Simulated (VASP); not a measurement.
```
CELL_PARAMETERS angstrom
      2.99000     0.00000     0.00000
      0.00000     2.99000     0.00000
      0.00000     0.00000     2.99000
ATOMIC_POSITIONS crystal
  Ti 0.00000 0.00000 0.00000
  Co 0.50000 0.50000 0.50000
```

The base run (VASP): PBE GGA, plane waves, VASP's PBE PAW potentials (set 64). Settings: 400 eV cut-off, 11×11×11 Γ-centred mesh, first-order Methfessel-Paxton smearing of 0.10 eV, potentials Ti_sv Co.

Only the charge mixing is varied, by up to three tags at once; ΔE counts from the base run. The base run took about 30 core-seconds. Times come from single runs on busy shared machines, so they are rough: good to a factor of about 2.

```tsv
setting	cost over the base run	electronic steps	ΔE (meV/atom)
base run	reference	15	0.0
AMIX = 0.05, BMIX = 0.0001, IMIX = 4	within a factor of 2	18	0.0
AMIX = 0.2, BMIX = 3.0, IMIX = 4	within a factor of 2	20	0.0
AMIX = 0.05, BMIX = 3.0, IMIX = 1	about 6 times	97	-0.1
```

Mixing changes the path to self-consistency, not the converged energy of a state. The -0.1 meV/atom in the last row is left over from slow mixing: the energy change per step fell below the threshold before the density had fully converged.

The compound is TiCo in the CsCl type structure. The cell was not relaxed at this level.
